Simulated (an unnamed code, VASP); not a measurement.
## As in two plane-wave programs

One calculation is typed for both programs; each brings its own data sets. How far apart do they land? The cell is taken from a series of runs on this material, whose earlier steps may have relaxed, scaled, displaced or heated it; both programs get it as it stands.

Method: plane waves, with VASP 6.6.1 beside it; LDA and LDA, spin-orbit coupling, in the unnamed code.

## (1) The structure

The cell holds 4 atoms: 4 As. Cell: a = 4.175 Å, b = 3.758 Å, c = 28.000 Å, α = 90.0°, β = 90.0°, γ = 90.0°. Vacuum lies along c.

## (2) VASP: single point, LDA

With cell and atoms fixed, the geometry can't cause a difference; cores, projectors, grids and the points listed under the comparison can.

Lines of VASP's logs that name or quote its potential files are left out.

Input file INCAR:

```
SYSTEM = As
PREC = Accurate
ENCUT = 400
EDIFF = 1E-06
NELM = 120
ISMEAR = -1
SIGMA = 0.02
LREAL = .FALSE.
ALGO = Normal
GGA = PW92
NBANDS = 16
LORBIT = 11
LWAVE = .FALSE.
LCHARG = .FALSE.
ISIF = 2
LDIPOL = .TRUE.
IDIPOL = 3
DIPOL = 0.5 0.5 0.5
LVHAR = .TRUE.
LASPH = .TRUE.
GGA_COMPAT = .FALSE.
EFERMI = MIDGAP
NELMDL = -8
KPAR = 2
```

Input file POSCAR:

```
As
1.0
    4.1751185737      0.0000000000      0.0000000000
    0.0000000000      3.7577730701      0.0000000000
    0.0000000000      0.0000000000     28.0000000000
As
4
Direct
    0.0515937423      0.0000000000      0.5426571205
    0.4484062577      0.5000000000      0.5426571205
    0.5515937423      0.5000000000      0.4573428795
    0.9484062577      0.0000000000      0.4573428795
```

Input file KPOINTS:

```
Automatic mesh
0
Gamma
6 6 1
0 0 0
```

Potentials, in the order of the species: As (LDA family, release 64).

Started as:

```bash
$ mpirun -np 2 vasp_std
```

Numbers of over 12 decimals in the logs are rounded to 6 here.

The log of the run:

```text
[banner, memory and clock lines left out]
running    2 mpi-ranks, on    1 nodes
 distrk:  each k-point on    1 cores,    2 groups
 distr:  one band on    1 cores,    1 groups

 POSCAR found type information on POSCAR As
 POSCAR found :  1 types and       4 ions
|                                                                             |
|               ----> ADVICE to this user running VASP <----                  |
|                                                                             |
|     You enforced a specific xc type in the INCAR file but a different       |
|     [... a line on the potential file left out ...]
|     I HOPE YOU KNOW WHAT YOU ARE DOING!                                     |
|                                                                             |

 LDA part: xc-table for (Slater(with rela. corr.)+PW92), standard interpolation
 POSCAR, INCAR and KPOINTS ok, starting setup
 FFT: planning ... GRIDC
 FFT: planning ... GRID_SOFT
 FFT: planning ... GRID
 WAVECAR not read
 entering main loop
       N       E                     dE             d eps       ncg     rms          rms(c)
DAV:   1     0.130956401062E+03    0.13096E+03   -0.51321E+03   512   0.682E+02
DAV:   2    -0.463806743981E+01   -0.13559E+03   -0.13004E+03   824   0.136E+02
DAV:   3    -0.207422386355E+02   -0.16104E+02   -0.16046E+02   704   0.589E+01
DAV:   4    -0.211015383268E+02   -0.35930E+00   -0.35859E+00   664   0.110E+01
DAV:   5    -0.211091698091E+02   -0.76315E-02   -0.76276E-02   688   0.143E+00
DAV:   6    -0.211094177395E+02   -0.24793E-03   -0.24793E-03   680   0.240E-01
DAV:   7    -0.211094217841E+02   -0.40446E-05   -0.40449E-05   712   0.250E-02
DAV:   8    -0.211094219773E+02   -0.19315E-06   -0.19289E-06   608   0.493E-03    0.528E+00
DAV:   9    -0.209847488104E+02    0.12467E+00   -0.53686E-02   536   0.105E+00    0.311E+00
DAV:  10    -0.209100356885E+02    0.74713E-01   -0.10751E-01   584   0.150E+00    0.174E-01
DAV:  11    -0.209084936570E+02    0.15420E-02   -0.36680E-03   664   0.334E-01    0.671E-02
DAV:  12    -0.209080421498E+02    0.45151E-03   -0.89523E-04   632   0.133E-01    0.394E-02
DAV:  13    -0.209083928765E+02   -0.35073E-03   -0.46407E-04   592   0.818E-02    0.215E-02
DAV:  14    -0.209090022297E+02   -0.60935E-03   -0.29797E-04   568   0.619E-02    0.140E-02
DAV:  15    -0.209097038403E+02   -0.70161E-03   -0.12238E-04   600   0.370E-02    0.689E-03
DAV:  16    -0.209098819712E+02   -0.17813E-03   -0.85685E-06   648   0.115E-02    0.371E-03
DAV:  17    -0.209100666570E+02   -0.18469E-03   -0.25416E-05   576   0.154E-02    0.275E-03
DAV:  18    -0.209101610463E+02   -0.94389E-04   -0.72685E-06   544   0.769E-03    0.192E-03
DAV:  19    -0.209101873340E+02   -0.26288E-04   -0.94422E-07   536   0.293E-03    0.103E-03
DAV:  20    -0.209102169887E+02   -0.29655E-04   -0.18958E-06   528   0.358E-03    0.439E-04
DAV:  21    -0.209102186365E+02   -0.16477E-05   -0.30608E-08   536   0.697E-04    0.257E-04
DAV:  22    -0.209102229624E+02   -0.43259E-05   -0.90293E-08   424   0.971E-04    0.139E-04
DAV:  23    -0.209102231097E+02   -0.14732E-06   -0.49612E-09   432   0.312E-04
   1 F= -.20910223E+02 E0= -.20910203E+02  d E =-.407223E-04
```

OUTCAR, selected parts (step 2):

```text
ion  position               nearest neighbor table
   1  0.052  0.000  0.543-   4 2.43   2 2.50   2 2.50
   2  0.448  0.500  0.543-   3 2.43   1 2.50   1 2.50
   3  0.552  0.500  0.457-   2 2.43   4 2.50   4 2.50
   4  0.948  0.000  0.457-   1 2.43   3 2.50   3 2.50

  LATTYP: Found a simple orthorhombic cell.
 ALAT       =     3.7577730701
 B/A-ratio  =     1.1110619231
 C/A-ratio  =     7.4512216352

 Subroutine GETGRP returns: Found  8 space group operations
 (whereof  4 operations were pure point group operations)

The static configuration has the point symmetry C_2h.
 The point group associated with its full space group is D_2h.

 Found     16 irreducible k-points:

   k-points           NKPTS =     16   k-points in BZ     NKDIM =     16   number of bands    NBANDS=     16

   dimension x,y,z NGX =    28 NGY =   28 NGZ =  192
   dimension x,y,z NGXF=    56 NGYF=   56 NGZF=  384

   ENCUT  =  400.0 eV  29.40 Ry    5.42 a.u.   6.81  6.13 45.66*2*pi/ulx,y,z

   NELECT =      20.0000    total number of electrons

 k-points in reciprocal lattice and weights: Automatic mesh
   0.00000000  0.00000000  0.00000000       0.028
   0.16666667  0.00000000  0.00000000       0.056
   0.33333333  0.00000000  0.00000000       0.056
   0.50000000  0.00000000  0.00000000       0.028
   0.00000000  0.16666667  0.00000000       0.056
   0.16666667  0.16666667  0.00000000       0.111
   0.33333333  0.16666667  0.00000000       0.111
   0.50000000  0.16666667  0.00000000       0.056
   0.00000000  0.33333333  0.00000000       0.056
[...]
0.33333333  0.50000000  0.00000000       0.056
   0.50000000  0.50000000  0.00000000       0.028

 dipolmoment           0.000000      0.000000      0.000000 electrons x Angstroem

 average (electrostatic) potential at core
       1 -60.8262       2 -60.8262       3 -60.8262       4 -60.8262

 E-fermi :  -2.3181

 k-point     1 :       0.0000    0.0000    0.0000
  band No.  band energies     occupation
    ...
      6      -6.7263      2.00000
      7      -6.2785      2.00000
      8      -4.5576      2.00000
      9      -4.3896      2.00000
     10      -2.5733      1.99999
     11      -2.1983      0.00499
     12      -0.7354      0.00000
     13       0.0746      0.00000
     14       0.9739      0.00000
     15       1.3536      0.00000
    ...

 k-point     2 :       0.1667    0.0000    0.0000
  band No.  band energies     occupation
    ...
      6      -6.1501      2.00000
      7      -6.0757      2.00000
      8      -4.2941      2.00000
      9      -3.8068      2.00000
     10      -3.2591      2.00000
     11      -1.7773      0.00000
     12      -0.4969      0.00000
     13      -0.3091      0.00000
     14       0.1778      0.00000
     15       1.5856      0.00000
    ...

 k-point     3 :       0.3333    0.0000    0.0000
  band No.  band energies     occupation
    ...
      6      -5.5027      2.00000
      7      -5.0692      2.00000
      8      -4.2720      2.00000
      9      -4.2344      2.00000
     10      -2.4519      1.99751
     11      -1.8979      0.00000
     12      -1.1258      0.00000
     13      -0.8204      0.00000
     14       0.0354      0.00000
     15       0.5020      0.00000
    ...

  Total        0.3935905      0.0092636      0.6051954      0.0000000      0.0000000      0.0000000
  in kB        1.4354821      0.0337857      2.2072362      0.0000000      0.0000000      0.0000000
  external PRESSURE =       1.2255013 kB  Pullay stress =       0.0000000 kB

  energy-cutoff  :      400.00
  volume of cell :      439.30
      direct lattice vectors                 reciprocal lattice vectors
     4.175118574  0.000000000  0.000000000     0.239514156  0.000000000  0.000000000
     0.000000000  3.757773070  0.000000000     0.000000000  0.266115058  0.000000000
     0.000000000  0.000000000 28.000000000     0.000000000  0.000000000  0.035714286

 POSITION                                       TOTAL-FORCE (eV/Angst)
 -----------------------------------------------------------------------------------
      0.21541      0.00000     15.19440         0.052145     -0.000000      0.129447
      1.87215      1.87889     15.19440        -0.052145      0.000000      0.129447
      2.30297      1.87889     12.80560         0.052145      0.000000     -0.129447
      3.95971      0.00000     12.80560        -0.052145     -0.000000     -0.129447
 -----------------------------------------------------------------------------------
    total drift:                                0.000000     -0.000000     -0.000000

  FREE ENERGIE OF THE ION-ELECTRON SYSTEM (eV)
  ---------------------------------------------------
  free  energy   TOTEN  =       -20.9102231097 eV

  energy  without entropy=      -20.9101823875  energy(sigma->0) =      -20.91020275

 vacuum level on the upper side and lower side of the slab         1.866         1.866

 total charge
# of ion       s       p       d       tot
------------------------------------------
    1        1.302   1.396   0.049   2.746
    2        1.302   1.396   0.049   2.746
    3        1.302   1.396   0.049   2.746
    4        1.302   1.396   0.049   2.746
--------------------------------------------------
tot          5.208   5.583   0.195  10.985

[... 3 further parts left out ...]
```

## (3) the unnamed code: single point, LDA

The unnamed code runs on its PAW soft_1 files.

The same cell, functional (in two slightly different forms), mesh and smearing now go to the unnamed code, which takes its cutoff from its data sets.

Input file input.yaml:

```yaml
crystal:
  lattice:
    - [4.1751185737, 0.0, 0.0]
    - [0.0, 3.7577730701, 0.0]
    - [0.0, 0.0, 28.0]
  atoms:
    - { symbol: As, position: [0.0515937423, 0.0, 0.5426571205] }
    - { symbol: As, position: [0.4484062577, 0.5, 0.5426571205] }
    - { symbol: As, position: [0.5515937423, 0.5, 0.4573428795] }
    - { symbol: As, position: [0.9484062577, 0.0, 0.4573428795] }
  periodic: [true, true, false]
kpoints:
  mp_grid: { grid: [6, 6, 1] }
  band_path:
    path: [[0, 0, 0], [0.5, 0, 0], [0.5, 0.5, 0], [0, 0.5, 0], [0, 0, 0]]
    npoints: 10
hamiltonian:
  xc: lda
  pseudopotentials: { kind: paw, paw: { folder: soft_1 }, xc_functional: pbe }
scf:
  occupations: { method: fermi_dirac, width: 0.02 }
  n_extra_bands: 5
output:
  eigenvalues: true
  write_density: true
  write_potential: true
  elf: true
  volumetric_format: npy
```

Started as:

```bash
$ dft run input.yaml --threads 4 --pin off --max-ram 17510MiB --backend cpu --events-out ev --progress --plain --runs-dir out
```

The log of the run:

```text
scf.n_extra_bands = 5 over 30 filled bands (N_el = 60.0): the run solves 35 bands
Engine: dft, aarch64-unknown-linux-gnu
Pseudopotentials: kind: paw
Pseudopotential: As, paw, valence charge 15, recommended cutoff 420 eV (normal), soft_1/As.paw
Functional definition: SPW92
  exchange = slater_x
  correlation = pw_c
Crystal: 4 atoms, lattice volume = 439.296 Å³
Basis set: ecut = 420 eV, 8597 PW (Γ)
Bands: 35, of which v1, the nominal top of the filled ones, is band 30 counted from 1 (29 counted from 0)
Symmetry: 8 space group operations
Space group: Pmna (ITA 53), of the structure as read, at distance tolerance 7.6e-5 Å
k-points: 16 of 36
Non-local potential: As, projectors of the file, l = 0: 2, l = 1: 2, l = 2: 3, l = 3: 1
PAW form: soft (Blöchl's): semilocal exchange-correlation on the pseudo side does not see the compensation charge
PAW frozen core: As, regenerated for the run's functional, and the local potential with it (the file was generated under x = pbe(κ = 0.804, μ = 0.219515), c = pbe(β = 0.066725))
PAW one-centre angular grid: As, 590 points (default); XC on 64 Gauss nodes
Initial density: superposition of atomic densities (neutral atoms: chi_scale 0, normalization atom)
Initial wavefunctions: pseudopotential atomic-orbital guess
Functional: x = slater, c = lda
iter 1 solved again at ethr=1.03e-3 eV; its pass at ethr=3.10e-3 eV (dr2=6.16e-1 eV) is discarded
SCF iter   1: F=—  HF=-19094.262992 eV  |F-HF|=—  |Δ(HF+E_count)|=         —  Δρ=1.20e-2  dr2=6.14e-1  ethr=1.03e-3  ⟨swp⟩=2.0  Hψ=3778  notcnv=0
preconditioner: auto → Resta (q_TF=auto, 1.958 Å⁻¹)  ε∞=1.8  [insulator: Δε(μ)=0.529 eV  Ē_g=8.928 eV  σ=0.020 eV  W_gap=1.00  n_scr=56 (ndim 8)  ℏωp=7.9 eV  f_vac=0.759  D(μ)=0.00/eV (n_scr^D=0)  ε∞_Penn≈1.8  vacuum switching on, ρ_ref=5.8e-3 e/Å³]
SCF iter   2: F=—  HF=-19094.107936 eV  |F-HF|=—  |Δ(HF+E_count)|=   1.55e-1  Δρ=5.99e-3  dr2=1.29e-1  ethr=1.02e-3  ⟨swp⟩=3.6  Hψ=859  notcnv=0
SCF iter   3: F=—  HF=-19094.073271 eV  |F-HF|=—  |Δ(HF+E_count)|=   3.47e-2  Δρ=1.11e-3  dr2=1.74e-2  ethr=2.15e-4  ⟨swp⟩=3.6  Hψ=1016  notcnv=0
SCF iter   4: F=—  HF=-19094.068802 eV  |F-HF|=—  |Δ(HF+E_count)|=   4.47e-3  Δρ=3.74e-4  dr2=4.20e-4  ethr=2.90e-5  ⟨swp⟩=4.1  Hψ=986  notcnv=0
SCF iter   5: F=—  HF=-19094.068949 eV  |F-HF|=—  |Δ(HF+E_count)|=   1.47e-4  Δρ=5.79e-5  dr2=1.37e-5  ethr=7.00e-7  ⟨swp⟩=3.4  Hψ=1292  notcnv=0
SCF iter   6: F=—  HF=-19094.068948 eV  |F-HF|=—  |Δ(HF+E_count)|=   1.16e-6  Δρ=2.63e-5  dr2=2.68e-6  ethr=2.28e-8  ⟨swp⟩=3.0  Hψ=1156  notcnv=0
SCF iter   7: F=—  HF=-19094.068949 eV  |F-HF|=—  |Δ(HF+E_count)|=   7.57e-7  Δρ=4.49e-6  dr2=1.58e-7  ethr=4.47e-9  ⟨swp⟩=3.8  Hψ=1244  notcnv=0
SCF iter   8: F=-19094.068949 eV  HF=-19094.068949 eV  |F-HF|=1.82e-11  |Δ(HF+E_count)|=   1.33e-7  Δρ=4.65e-7  dr2=2.01e-9  ethr=1.67e-10  ⟨swp⟩=7.4  Hψ=1588  notcnv=0
SCF 1 converged in 8 iterations: F = -19094.068949 eV  dr2 = 2.01e-9
  greatest PAW one-centre occupation: 0.999 electrons in one spin orbital (limit 2), on the As atom at site 3 (counted from 0), in its partial waves of l = 2
NSCF: frozen V_eff on 41 k-points
WARN: The output density's exchange-correlation potential varies sharply where the density is thin. Do not read a vacuum level from v_tot or v_xc, or from such a field of the output density. On a cell that repeats whose density bears no net charge and no dipole along the vacuum's axis use v_es (v_loc + v_h of the components); under efield.dipole_correction with no amplitude use v_es + v_field, which holds any externa [...]
SCF converged after 8 iterations
Free energy (F): -19094.068949 eV
Harris-Foulkes:  -19094.068949 eV  (|F-HF|=1.82e-11)
Internal energy: -19094.068919 eV  (E = F + TS)
E sigma→0 (E₀):  -19094.068934 eV
Entropy (-TS):   -0.000030 eV (-0.007 meV/atom)
Fermi energy:    -4.183367 eV
--- Per-component energies (eV) ---
  E_band       = -1824.744178
  E_kinetic    = 389.624851
  E_local      = -122661.455221  (includes V_loc(G=0)·N_el)
  E_nonlocal   = -1557.272481
  E_hartree    = 61385.836964
  E_xc         = -279.836877
  E_vxc        = -294.440499  (∫ρ·V_xc dr)
  E_paw        = -7728.761308  (= ΣΔE_a)
  E_vpaw       = -472.861921  (= ΣTr[D̂ρ^β])
  E_aug_tail   = -0.000028  (compensation charges beyond the density's cutoff)
  E_ewald      = 51349.494264
  E_core_change = 8.300916  (= ΣΔE_core)
  E_smearing   = -0.000030  (= −TS)
  E_closure    = 0.000000  (closes the sum)
  Σ components = -19094.068949   (vs F -19094.068949, Δ=0.00e0)
--- Band table (eV; the first three rows and the last of 16) ---
  k-point 0: bands = [... 26 lower, -8.1182, -6.4167, -6.2390, -4.4485, -4.0563, -2.5650, -1.7661 (-1.7661°), -0.8806, ... 1 higher]
  k-point 1: bands = [... 26 lower, -8.2596, -6.2769, -6.2013, -4.8127, -3.7926, -2.1301, -1.6925 (-1.6925°), -1.2864, ... 1 higher]
  k-point 2: bands = [... 26 lower, -7.5521, -6.1137, -5.8621, -5.7610, -3.6346, -3.0224, -2.9531, -1.7759, ... 1 higher]
  k-point 15: bands = [... 26 lower, -8.8134, -8.8134, -6.4516, -6.4516, -1.7586, -1.7586, 0.5941, 0.5941, ... 1 higher]
  ° read free of the cell's end (the report's vacuum.weakly_bound_levels)
```

Run time: 8.4 s. Hardware: 4 threads of Arm Neoverse V2, shared host; peak memory 0.83 GiB.

The column dr2 measures how far the density is from self-consistency, as an energy; F and HF (Harris–Foulkes) agree once it is small.

## (4) Comparison

Known differences besides the potentials themselves: the unnamed code cuts the interaction across the vacuum, VASP repeats the sheet with a dipole correction (LDIPOL); the data sets hold 60 valence electrons in the unnamed code (on its PAW soft_1 files) and 20 in VASP; the cutoff is 420 eV in the unnamed code and 400 eV in VASP; VASP's log shows a relativistic correction to its local exchange, the unnamed code's none. Total energies have different zeros and are not compared.

Compared:

| quantity | unnamed code | VASP | difference |
| --- | --- | --- | --- |
| gap on the k mesh (eV) | 0.268 | 0.254 | +0.015 |

A gap on the mesh is an upper bound, since the band edges may lie between its points. Where the cell holds vacuum, a pressure given here is an average over it and none of the material.

(Continued in part 2 of 2.)

[Lines on the potential files, build, host, timing and source positions are cut from VASP's logs without a mark.]

[Logs are printed without paths, hosts, clocks, repeated set-up lines and the standing remarks that a program may print on its own settings, such as how far it seeks lower states.]

[Hosts, paths, dates, database ids (printed as entryN), source tags and the programs' standing remarks are cut or masked in the printed files.]

[VASP runs that did not converge can be left out without a line of their own.]
